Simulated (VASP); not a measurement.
A convergence study with VASP on Mg3Sb2 (a-la2o3): one setting is varied, all else stays as given below, so the limit is that of these other settings. Each run relaxes cell and ions; the cell shown is the tightest run's result. The basis is that of the starting cell, so low cut-offs carry a Pulay error.

```
CELL_PARAMETERS angstrom
      2.30691    -3.99569     0.00000
      2.30691     3.99569     0.00000
      0.00000     0.00000     7.23233
ATOMIC_POSITIONS crystal
  Mg 0.00000 0.00000 0.00000
  Mg 0.33333 0.66667 0.63336
  Mg 0.66667 0.33333 0.36664
  Sb 0.33333 0.66667 0.22576
  Sb 0.66667 0.33333 0.77424
```

Computed with PBE GGA, VASP's PBE PAW potentials (set 64) (plane waves; VASP). The tightest run used: 700 eV cut-off, 4×4×3 Γ-centred mesh, Gaussian smearing of 0.050 eV, potentials Mg Sb.

The reference is ENCUT = 700, which took about 4 core-minutes. Costs are core time on shared hosts, one run each; read them as rough ratios.

### Question
Of the settings ENCUT = 150; ENCUT = 200; ENCUT = 250; ENCUT = 300; ENCUT = 350; ENCUT = 400; ENCUT = 450; ENCUT = 500; ENCUT = 550; ENCUT = 600; ENCUT = 650; ENCUT = 700, which is the lowest that keeps the absolute difference from the reference in relaxed volume (Å³/atom) below 0.02 from there on, and what does it cost?

### Answer
ENCUT = 200; its cost over the reference is about 1/3.
| setting | absolute difference in relaxed volume (Å³/atom) | cost over the reference |
|---|---|---|
| ENCUT = 150 | 0.020 | about 1/6 |
| ENCUT = 200 | 0.015 | about 1/3 |
| ENCUT = 250 | 0.007 | about 1/4 |
| ENCUT = 300 | 0.003 | about 1/3 |
| ENCUT = 350 | 0.003 | about 1/2 |
| ENCUT = 400 | 0.001 | about 1/2 |
| ENCUT = 450 | 0.000 | about 1/2 |
| ENCUT = 500 | 0.000 | within a factor of 2 |
| ENCUT = 550 | 0.001 | within a factor of 2 |
| ENCUT = 600 | 0.001 | within a factor of 2 |
| ENCUT = 650 | 0.000 | within a factor of 2 |
| ENCUT = 700 | 0.000 | reference |

Left out are rungs that failed or repeat a setting and relaxations that didn't move; long series are thinned to 24 rows.

The compound is Mg3Sb2 in the a-la2o3 structure.
